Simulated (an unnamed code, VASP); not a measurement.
## TiCl2 (2H-TiCl2 bilayer, 2H (AA')): VASP beside the unnamed code

Aim: how closely do two programs agree when they are given the same cell, functional and k mesh? Of the first pair: The structure shown is the start of the unnamed-code relaxation below; VASP solves that cell, so the two are compared at the walk's first step.

Calculated with the unnamed code; plane waves, with VASP 6.6.1 beside it; PBE with D3(BJ).

**1. Starting point**

The cell holds 6 atoms: 4 Cl and 2 Ti. Cell: a = 3.377 Å, b = 3.377 Å, c = 50.437 Å, α = 90.0°, β = 90.0°, γ = 120.0°. Vacuum lies along c.

**2. The unnamed code: relaxation, PBE with D3(BJ)**

The unnamed code runs on its default PAW (the set named soft_2) files.

The two programs are compared at the cell with which this relaxation starts, whose forces are those of its first step.

The input, input.yaml:

```yaml
crystal:
  lattice:
    - [3.37656, 0.0, 0.0]
    - [-1.68828, 2.9241867374, 0.0]
    - [0.0, 0.0, 50.4371249044]
  atoms:
    - { symbol: Cl, position: [0.3333333333, 0.6666666667, 0.4034726412] }
    - { symbol: Ti, position: [0.0, 0.0, 0.4363706549] }
    - { symbol: Cl, position: [0.3333333333, 0.6666666667, 0.4692686686] }
    - { symbol: Cl, position: [0.0, 0.0, 0.5307313314] }
    - { symbol: Ti, position: [0.3333333333, 0.6666666667, 0.5636293451] }
    - { symbol: Cl, position: [0.0, 0.0, 0.5965273588] }
  periodic: [true, true, false]
kpoints:
  mp_grid: { grid: [12, 12, 1] }
hamiltonian:
  xc: pbe
  dispersion: d3bj
scf:
  occupations: { method: fermi_dirac, width: 0.05 }
  convergence: { dr2_threshold: 1.0e-09 }
relax:
  f_tol: 0.004
  max_steps: 90
  cell: {}
output:
  write_potential: true
  write_density: true
  volumetric_format: npy
```

Command:

```bash
dft run input.yaml --threads 4 --pin off --max-ram 6144MiB --backend cpu --events-out ev --progress --plain --runs-dir out
```

Numbers of over 12 decimals in the logs are rounded to 6 here.

Log:

```text
Warning: relax.cell: scf.convergence.dr2_threshold = 1e-9 eV is looser than the 1.54022252814e-10 eV advised for a relaxation that steers and ends on the stress (1e-10 eV for each atom of the cell: 6, times the square of relax.cell.stress_2d_tol = 0.05 N/m over 19.7 Å (the atoms' height at the walk's start and 5 Å past either face), 2.533e-2 GPa, over a crystal's default 0.05). What an SCF threshold leaves in a stress goes as its square root, and in the free energy as the threshold itself, and one threshold admits the most on a small cell: [figures from the program's tests cut] Set scf.convergence.dr2_threshold to 1.54022252814e-10 eV or tighter. [rest of the remark cut]
Engine: dft, x86_64-unknown-linux-gnu
Pseudopotentials: kind: paw
Pseudopotential: Cl, paw, valence charge 7, recommended cutoff 420 eV (normal), Cl.paw
Pseudopotential: Ti, paw, valence charge 12, recommended cutoff 420 eV (normal), Ti.paw
Functional definition: PBE
  parameter kappa = 0.804
  parameter beta = 0.066725
  exchange = pbe_x(kappa = kappa, mu = beta*pi^2/3)
  correlation = pbe_c(beta = beta)
Crystal: 6 atoms, lattice volume = 498.001 Å³
Basis set: ecut = 420 eV, 9793 PW (Γ), exchange–correlation on 48×48×720 points (8 copies of the dense FFT grid, shifted against one another)
Bands: 32, of which v1, the nominal top of the filled ones, is band 26 counted from 1 (25 counted from 0)
Symmetry: 12 space group operations
Space group: P-3m1 (ITA 164), of the structure as read, at distance tolerance 7.9e-5 Å
k-points: 19 of 144
Non-local potential: Cl, projectors of the file, l = 0: 2, l = 1: 2, l = 2: 2
Non-local potential: Ti, projectors of the file, l = 0: 3, l = 1: 2, l = 2: 3, l = 3: 1
PAW form: soft (Blöchl's): semilocal exchange-correlation on the pseudo side does not see the compensation charge
PAW one-centre angular grid: Cl, 110 points (default); XC on 64 Gauss nodes
PAW one-centre angular grid: Ti, 590 points (default); XC on 64 Gauss nodes
Initial density: superposition of atomic densities (neutral atoms: chi_scale 0, normalization atom), corrected by the library's trained network
Initial wavefunctions: pseudopotential atomic-orbital guess
Functional: x = pbe(κ = 0.804, μ = 0.219515), c = pbe(β = 0.066725)
SCF iter   1: F=—  HF=-9327.695471 eV  |F-HF|=—  |Δ(HF+E_count)|=         —  Δρ=2.07e-3  dr2=2.22e-2  ethr=1.77e-3  ⟨swp⟩=12.2  Hψ=3750  notcnv=0
preconditioner: auto → Resta (q_TF=auto, 1.872 Å⁻¹)  ε∞=2.4  [insulator: Δε(μ)=0.736 eV  Ē_g=8.380 eV  σ=0.050 eV  W_gap=1.00  n_scr=30 (ndim 8)  ℏωp=10.0 eV  f_vac=0.737  D(μ)=0.00/eV (n_scr^D=0)  ε∞_Penn≈2.4  vacuum switching on, ρ_ref=5.1e-3 e/Å³]
SCF iter   2: F=—  HF=-9327.698305 eV  |F-HF|=—  |Δ(HF+E_count)|=   2.83e-3  Δρ=1.17e-3  dr2=4.68e-3  ethr=4.26e-5  ⟨swp⟩=3.3  Hψ=1581  notcnv=0
SCF iter   3: F=—  HF=-9327.700006 eV  |F-HF|=—  |Δ(HF+E_count)|=   1.70e-3  Δρ=6.35e-4  dr2=2.36e-3  ethr=9.00e-6  ⟨swp⟩=3.0  Hψ=1377  notcnv=0
SCF iter   4: F=—  HF=-9327.700349 eV  |F-HF|=—  |Δ(HF+E_count)|=   3.44e-4  Δρ=1.76e-4  dr2=1.03e-4  ethr=4.54e-6  ⟨swp⟩=2.6  Hψ=984  notcnv=0
SCF iter   5: F=—  HF=-9327.700461 eV  |F-HF|=—  |Δ(HF+E_count)|=   1.12e-4  Δρ=3.33e-5  dr2=5.49e-6  ethr=1.99e-7  ⟨swp⟩=3.2  Hψ=1345  notcnv=0
SCF iter   6: F=—  HF=-9327.700422 eV  |F-HF|=—  |Δ(HF+E_count)|=   3.93e-5  Δρ=1.32e-5  dr2=2.44e-6  ethr=1.06e-8  ⟨swp⟩=3.5  Hψ=1386  notcnv=0
SCF iter   7: F=—  HF=-9327.700315 eV  |F-HF|=—  |Δ(HF+E_count)|=   1.07e-4  Δρ=4.83e-6  dr2=2.01e-7  ethr=4.69e-9  ⟨swp⟩=2.7  Hψ=943  notcnv=0
SCF iter   8: F=—  HF=-9327.700315 eV  |F-HF|=—  |Δ(HF+E_count)|=   1.57e-7  Δρ=1.30e-6  dr2=8.76e-9  ethr=3.87e-10  ⟨swp⟩=2.6  Hψ=1043  notcnv=0
SCF iter   9: F=-9327.700315 eV  HF=-9327.700315 eV  |F-HF|=6.37e-10  |Δ(HF+E_count)|=   2.04e-8  Δρ=3.31e-7  dr2=4.89e-10  ethr=1.92e-12  ⟨swp⟩=9.7  Hψ=5359  notcnv=0
SCF 1 converged in 9 iterations: F = -9327.700315 eV  dr2 = 4.89e-10
  greatest PAW one-centre occupation: 0.999 electrons in one spin orbital (limit 2), on the Ti atom at site 4 (counted from 0), in its partial waves of l = 0
relax step   1: F+E_penalty+E_count = -9327.70031508 eV  Δ(F+E_penalty+E_count) = +0.000e0 eV  max|allowed force component| = 9.878e-1 eV/Å  Δτ_max = 0.0000 Å  P = -10.097 N/m  Ω = 498.001 Å³  fix = [c, alpha, beta]  reactions: c +0.000 N/m  (9 SCF iters, accepted)
[...]
relax step   6: F+E_penalty+E_count = -9328.14034438 eV  Δ(F+E_penalty+E_count) = -1.508e-4 eV  max|allowed force component| = 2.588e-3 eV/Å  Δτ_max = 0.0178 Å  P = +0.006 N/m  Ω = 457.413 Å³  energy of the carried Pulay correction = +3.989e-4 eV  fix = [c, alpha, beta]  reactions: c +0.000 N/m  (9 SCF iters, accepted)
[...]
relax step   7: F+E_penalty+E_count = -9328.14035368 eV  Δ(F+E_penalty+E_count) = -9.307e-6 eV  max|allowed force component| = 1.519e-4 eV/Å  Δτ_max = 0.0037 Å  P = -0.000 N/m  Ω = 457.435 Å³  energy of the carried Pulay correction = +3.987e-4 eV  fix = [c, alpha, beta]  reactions: c -0.000 N/m  (7 SCF iters, accepted)
[...]
relax step   8: F+E_penalty+E_count = -9328.13973930 eV  Δ(F+E_penalty+E_count) = +6.144e-4 eV  max|allowed force component| = 3.550e-4 eV/Å  Δτ_max = 0.0000 Å  P = +0.010 N/m  Ω = 457.435 Å³  fix = [c, alpha, beta]  reactions: c +0.000 N/m  stress off target by 9.52e-3 N/m on what of the cell is left free  SCF on the basis re-selected at this cell (its energy is not comparable with the rows above)  (5 SCF iters)
basis re-selected at this cell: Δ(F+E_penalty+E_count) = +6.144e-4 eV, ΔP = +0.010 N/m vs the last step (what re-selecting the basis moved, of the pressure what is left beyond the Pulay correction that the steps carried, after the strain that the cell walked since its last selection, with what the two solves' SCF thresholds leave and, on support functions, any second-order correction that the steps lacked; it is no m [...]
SCF converged after 5 iterations
Free energy (F): -9328.139739 eV
Harris-Foulkes:  -9328.139739 eV  (|F-HF|=4.31e-10)
Internal energy: -9328.139715 eV  (E = F + TS)
E sigma→0 (E₀):  -9328.139727 eV
Entropy (-TS):   -0.000024 eV (-0.004 meV/atom)
Fermi energy:    -3.809435 eV
--- Per-component energies (eV) ---
  E_band       = -1124.157174
  E_kinetic    = 1195.659141
  E_local      = -238991.302616  (includes V_loc(G=0)·N_el)
  E_nonlocal   = 131.587587
  E_hartree    = 118802.648168
  E_xc         = -625.995469
  E_vxc        = -735.755788  (∫ρ·V_xc dr)
  E_paw        = -4732.851910  (= ΣΔE_a)
  E_vpaw       = -329.641838  (= ΣTr[D̂ρ^β])
  E_aug_tail   = 0.000590  (compensation charges beyond the density's cutoff)
  E_ewald      = 114893.832880
  E_disp       = -1.718086  (pairwise vdW)
  E_smearing   = -0.000024  (= −TS)
  E_closure    = -0.000000  (closes the sum)
  Σ components = -9328.139739   (vs F -9328.139739, Δ=0.00e0)
--- Forces (eV/Å), atoms counted from 1 ---
  atom   1  Cl     0.00000000    -0.00000000    -0.00013274
  atom   2  Ti     0.00000000     0.00000000    -0.00009030
  atom   3  Cl     0.00000000    -0.00000000     0.00035497
  atom   4  Cl    -0.00000000     0.00000000    -0.00035497
  atom   5  Ti     0.00000000    -0.00000000     0.00009030
  atom   6  Cl     0.00000000     0.00000000     0.00013274
  max |Σ_I F_I| component: 2.31e-18 eV/Å
--- 2D stress c σ (N/m, compression-positive) ---
        0.009517       0.000000      -0.000000
        0.000000       0.009517       0.000000
       -0.000000       0.000000       0.000000
  P = ½ c Tr σ = 0.0095 N/m
--- Band table (eV; the first three rows and the last of 19) ---
  k-point 0: bands = [... 22 lower, -7.8766, -7.8766, -4.5337, -4.3476, -3.1869, -3.1869, -3.1572, -3.1572, ... 2 higher]
  k-point 1: bands = [... 22 lower, -8.0052, -7.9720, -4.5379, -4.4059, -3.2273, -3.1916, -3.1649, -3.1332, ... 2 higher]
  k-point 2: bands = [... 22 lower, -8.2408, -8.2135, -4.6160, -4.5924, -3.2893, -3.1473, -3.0783, -3.0451, ... 2 higher]
  k-point 18: bands = [... 22 lower, -8.8426, -8.8426, -4.2262, -4.1941, -2.9132, -2.9132, -2.5063, -2.2846, ... 2 higher]
  the weakly bound empty levels are not read free of the cell's end (no_gap_told)
--- Relaxed structure (7 steps of the walk, 6 accepted, 1 SCFs on fresh bases) ---
  F+E_penalty+E_count = -9328.13973930 eV   max|allowed force component| = 3.550e-4 eV/Å   (the final SCF, on the basis selected at the relaxed cell)
  cell:  # Å, volume = 457.4351 Å³
    - [3.236117, 0.0, 0]
    - [-1.618059, 2.802560, 0]
    - [0, 0, 50.4371249044]
  atoms:
    - { symbol: Cl, position: [0.333333, 0.666667, 0.406670] }
    - { symbol: Ti, position: [9.251858539620023e-18, -5.088522196306341e-17, 0.438122] }
    - { symbol: Cl, position: [0.333333, 0.666667, 0.469472] }
    - { symbol: Cl, position: [9.251858539620045e-18, -5.088522196306337e-17, 0.530528] }
    - { symbol: Ti, position: [0.333333, 0.666667, 0.561878] }
    - { symbol: Cl, position: [9.251858539620042e-18, -5.0885221963063375e-17, 0.593330] }
```

It took 35 s on 4 threads of Intel Xeon Platinum 8488C (Sapphire Rapids), shared host; peak memory 1.1 GiB.

Reading the cycles: dr2 is the Hartree energy of the density residual (eV), the measure of convergence; HF is the Harris–Foulkes estimate of the energy, which meets the free energy F at convergence.

**3. VASP: single point, PBE with D3(BJ), start cell, pair 1**

The same cell, functional, mesh and smearing now go to VASP, with its own data sets.

Lines of VASP's logs that name or quote its potential files are left out.

The input, INCAR:

```
SYSTEM = TiCl2
PREC = Accurate
ENCUT = 400
EDIFF = 1E-06
NELM = 120
ISMEAR = -1
SIGMA = 0.05
LREAL = .FALSE.
ALGO = Normal
GGA = PE
IVDW = 12
NBANDS = 32
LASPH = .TRUE.
LORBIT = 11
LWAVE = .FALSE.
LCHARG = .FALSE.
ISIF = 2
LDIPOL = .TRUE.
IDIPOL = 3
DIPOL = 0.5 0.5 0.5
LVHAR = .TRUE.
GGA_COMPAT = .FALSE.
EFERMI = MIDGAP
NELMDL = -8
KPAR = 2
```

The input, POSCAR:

```
TiCl2
1.0
    3.3765600000      0.0000000000      0.0000000000
   -1.6882800000      2.9241870000      0.0000000000
    0.0000000000      0.0000000000     50.4371250000
Cl Ti
4 2
Direct
    0.3333333333      0.6666666667      0.4034726404
    0.3333333333      0.6666666667      0.4692686588
    0.0000000000      0.0000000000      0.5307313214
    0.0000000000      0.0000000000      0.5965273596
    0.0000000000      0.0000000000      0.4363706496
    0.3333333333      0.6666666667      0.5636293504
```

The input, KPOINTS:

```
Automatic mesh
0
Gamma
12 12 1
0 0 0
```

The projector-augmented-wave data sets are Cl and Ti_sv (PBE family, release 64).

Command:

```bash
mpirun -np 2 vasp_std
```

Log:

```text
[banner, memory and clock lines left out]
running    2 mpi-ranks, on    1 nodes
 distrk:  each k-point on    1 cores,    2 groups
 distr:  one band on    1 cores,    1 groups

 POSCAR found type information on POSCAR ClTi
 POSCAR found :  2 types and       6 ions
 LDA part: xc-table for (Slater+PW92), standard interpolation
|                                                                             |
|           W    W    AA    RRRRR   N    N  II  N    N   GGGG   !!!           |
|           W    W   A  A   R    R  NN   N  II  NN   N  G    G  !!!           |
|           W    W  A    A  R    R  N N  N  II  N N  N  G       !!!           |
|           W WW W  AAAAAA  RRRRR   N  N N  II  N  N N  G  GGG   !            |
|           WW  WW  A    A  R   R   N   NN  II  N   NN  G    G                |
|           W    W  A    A  R    R  N    N  II  N    N   GGGG   !!!           |
|                                                                             |
|     One of the lattice vectors is very long (>50 A), but AMIN is rather     |
|     large. This can spoil convergence since charge sloshing might occur     |
|     along the long lattice vector. If problems with convergence are         |
|     observed, try to decrease AMIN to a smaller value (e.g. 0.01).          |
|     Note: This warning only applies if the self-consistency cycle is        |
|     used.                                                                   |
|                                                                             |

 POSCAR, INCAR and KPOINTS ok, starting setup
 FFT: planning ... GRIDC
 FFT: planning ... GRID_SOFT
 FFT: planning ... GRID
 WAVECAR not read
 entering main loop
       N       E                     dE             d eps       ncg     rms          rms(c)
DAV:   1     0.484181319105E+03    0.48418E+03   -0.20468E+04  1520   0.106E+03
DAV:   2     0.481028571833E+02   -0.43608E+03   -0.42859E+03  1680   0.308E+02
DAV:   3    -0.291446686602E+02   -0.77248E+02   -0.76855E+02  1808   0.124E+02
DAV:   4    -0.346388510761E+02   -0.54942E+01   -0.54902E+01  1800   0.341E+01
DAV:   5    -0.351469634271E+02   -0.50811E+00   -0.50809E+00  1816   0.654E+00
DAV:   6    -0.351548548685E+02   -0.78914E-02   -0.78913E-02  1752   0.118E+00
DAV:   7    -0.351551534805E+02   -0.29861E-03   -0.29861E-03  1864   0.193E-01
DAV:   8    -0.351551626679E+02   -0.91873E-05   -0.91873E-05  1808   0.321E-02    0.145E+01
DAV:   9    -0.319938094579E+02    0.31614E+01   -0.22017E+01  1720   0.328E+01    0.583E+00
DAV:  10    -0.318430093918E+02    0.15080E+00   -0.25094E+00  1648   0.116E+01    0.322E+00
DAV:  11    -0.318230618438E+02    0.19948E-01   -0.38346E-01  1744   0.379E+00    0.114E+00
DAV:  12    -0.318214071783E+02    0.16547E-02   -0.29674E-02  1688   0.129E+00    0.640E-01
DAV:  13    -0.318196771914E+02    0.17300E-02   -0.83314E-03  1744   0.618E-01    0.178E-01
DAV:  14    -0.318196183802E+02    0.58811E-04   -0.74049E-04  1512   0.137E-01    0.408E-02
[...]
DAV:  19    -0.318198208358E+02   -0.63491E-04   -0.59990E-06  1288   0.109E-02    0.828E-03
DAV:  20    -0.318198895911E+02   -0.68755E-04   -0.50411E-06  1344   0.988E-03    0.710E-03
DAV:  21    -0.318199292593E+02   -0.39668E-04   -0.17168E-06  1072   0.748E-03    0.180E-03
DAV:  22    -0.318199561564E+02   -0.26897E-04   -0.51176E-07  1024   0.331E-03    0.155E-03
DAV:  23    -0.318199900831E+02   -0.33927E-04   -0.16713E-06  1096   0.319E-03    0.153E-03
DAV:  24    -0.318199967793E+02   -0.66962E-05   -0.16761E-07  1024   0.182E-03    0.107E-03
DAV:  25    -0.318200094368E+02   -0.12657E-04   -0.73417E-07  1024   0.294E-03    0.156E-03
DAV:  26    -0.318200103020E+02   -0.86515E-06   -0.76370E-08   952   0.177E-03
   1 F= -.33357157E+02 E0= -.33357101E+02  d E =-.112478E-03
```

[end of part 1 of 2]

[Lines on the potential files, build, host, timing and source positions are cut from VASP's logs without a mark.]

[Logs are printed without paths, hosts, clocks, repeated set-up lines and the standing remarks that a program may print on its own settings, such as how far it seeks lower states.]

[Hosts, paths, dates, database ids (printed as entryN), source tags and the programs' standing remarks are cut or masked in the printed files.]

[VASP runs that did not converge can be left out without a line of their own.]
